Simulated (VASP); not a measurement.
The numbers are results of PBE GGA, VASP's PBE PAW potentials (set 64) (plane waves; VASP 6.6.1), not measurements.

The input files of a VASP run:

File POSCAR:
```
O
7.4976880
  0.4050376937  -0.2368981195   0.0021084357
  0.4050376937   0.2368981195   0.0021084357
 -0.3374272072   0.0000000000   0.4999999890
O
2
direct
  0.0240288157   0.0240288157   0.1515584727
  0.9759711843   0.9759711843   0.8484415273
```

**INCAR**
```
LCHARG  =  .FALSE.
EDIFF  =  1E-6   # SCF stop (eV)
LWAVE  =  .TRUE.
SIGMA  =  0.05   # width (eV)
GGA  =  PE   # PBE
LASPH  =  .TRUE.   # aspherical one-centre terms
ENCUT  =  500   # plane-wave cut-off (eV)
NELM  =  100   # most electronic steps
ISPIN  =  2
ALGO  =  Normal
LORBIT  =  10
ISMEAR  =  0
PREC  =  Accurate
SYSTEM  =  O
LREAL  =  .FALSE.   # projection in real space or not
```

**KPOINTS**
```
Automatic mesh
0
Gamma
6 6 6
0 0 0
```

POTCAR, in this order: O (PBE.64 set). Program: vasp_std. The INCAR's line for the spin-polarised start is left out here.

The run wrote:

File OUTCAR:
```
 ion  position               nearest neighbor table
   1  0.024  0.024  0.152-   2 1.23
   2  0.976  0.976  0.848-   1 1.23
  LATTYP: Found a base centered monoclinic cell.
 ALAT       =     6.0737748011
 B/A-ratio  =     0.5848712690
 C/A-ratio  =     0.7446189957
 COS(beta)  =    -0.5550675492
 Subroutine PRICEL returns:
 Original cell was already a primitive cell.
 Subroutine GETGRP returns: Found  4 space group operations
The static configuration has the point symmetry C_2h.
The dynamic configuration has the point symmetry C_2h.
The overall configuration has the point symmetry C_2h.
 Subroutine INISYM returns: Found  4 space group operations
 Subroutine IBZKPT returns following result:
 Found     68 irreducible k-points:

 Following reciprocal coordinates:
            Coordinates               Weight
  0.000000  0.000000  0.000000      1.000000
  0.166667  0.000000  0.000000      4.000000
  0.333333  0.000000  0.000000      4.000000
  0.500000  0.000000  0.000000      2.000000
  0.166667  0.166667  0.000000      2.000000
...
```

File OSZICAR:
```
       N       E                     dE             d eps       ncg     rms          rms(c)
DAV:   1     0.499322935177E+02    0.49932E+02   -0.54645E+03  3008   0.868E+02
DAV:   2    -0.727059447053E+01   -0.57203E+02   -0.55299E+02  4167   0.190E+02
DAV:   3    -0.977773768494E+01   -0.25071E+01   -0.24024E+01  3764   0.400E+01
DAV:   4    -0.979068287116E+01   -0.12945E-01   -0.12940E-01  3164   0.319E+00
DAV:   5    -0.979078438170E+01   -0.10151E-03   -0.10150E-03  3539   0.245E-01    0.688E+00
DAV:   6    -0.986508219749E+01   -0.74298E-01   -0.11482E+00  3326   0.104E+01    0.304E+00
DAV:   7    -0.988723430191E+01   -0.22152E-01   -0.22368E-01  3016   0.514E+00    0.149E+00
DAV:   8    -0.989197720143E+01   -0.47429E-02   -0.46907E-02  3034   0.233E+00    0.448E-01
DAV:   9    -0.989378328856E+01   -0.18061E-02   -0.38189E-03  3070   0.692E-01    0.210E-01
DAV:  10    -0.989412983528E+01   -0.34655E-03   -0.53038E-04  3153   0.261E-01    0.463E-02
DAV:  11    -0.989415867267E+01   -0.28837E-04   -0.41952E-05  3169   0.751E-02    0.185E-02
DAV:  12    -0.989416576226E+01   -0.70896E-05   -0.64871E-06  3180   0.276E-02    0.635E-03
DAV:  13    -0.989416641881E+01   -0.65655E-06   -0.55811E-07  3056   0.825E-03
   1 F= -.98941664E+01 E0= -.98941664E+01  d E =-.895007E-11  mag=     2.0001
```

### OUTCAR
```
------------------------ aborting loop because EDIFF is reached ----------------------------------------
  FORCE on cell =-STRESS in cart. coord.  units (eV):
  Direction    XX          YY          ZZ          XY          YZ          ZX
  --------------------------------------------------------------------------------------
  Total        0.0194320      0.0204704      0.0070126      0.0000000      0.0000000     -0.0027276
  in kB        0.7671231      0.8081166      0.2768393      0.0000000      0.0000000     -0.1076793
  external PRESSURE =       0.6173596 kB  Pullay stress =       0.0000000 kB
  volume of cell :       40.58
      direct lattice vectors                 reciprocal lattice vectors
     3.036846255 -1.776188188  0.015808393     0.164068122 -0.281501703  0.110722099
     3.036846255  1.776188188  0.015808393     0.164068122  0.281501703  0.110722099
    -2.529923922  0.000000000  3.748843917    -0.001383708  0.000000000  0.265815101
 POSITION                                       TOTAL-FORCE (eV/Angst)
 -----------------------------------------------------------------------------------
     -0.23749      0.00000      0.56893        -0.006292      0.000000      0.003718
      3.78126      0.00000      3.21153         0.006292      0.000000     -0.003718
 -----------------------------------------------------------------------------------
    total drift:                               -0.000000     -0.000000      0.000000
  FREE ENERGIE OF THE ION-ELECTRON SYSTEM (eV)
  ---------------------------------------------------
  free  energy   TOTEN  =        -9.8941664188 eV

  energy  without entropy=       -9.8941664188  energy(sigma->0) =       -9.89416642

 total charge

# of ion       s       p       d       tot
------------------------------------------
    1        1.614   3.277   0.000   4.890
    2        1.614   3.277   0.000   4.890
--------------------------------------------------
tot          3.227   6.554   0.000   9.781

 magnetization (x)

# of ion       s       p       d       tot
------------------------------------------
    1        0.010   0.801   0.000   0.812
    2        0.010   0.801   0.000   0.812
--------------------------------------------------
tot          0.021   1.603   0.000   1.624
```
(Selected blocks of OUTCAR.)

The run has a spin-polarised start. Other spin orders were not tried in this run.

The structure comes from a computed database's O entry (C2/m); how it stands against other phases isn't given here. It was relaxed first, which changed the volume by +17 %.
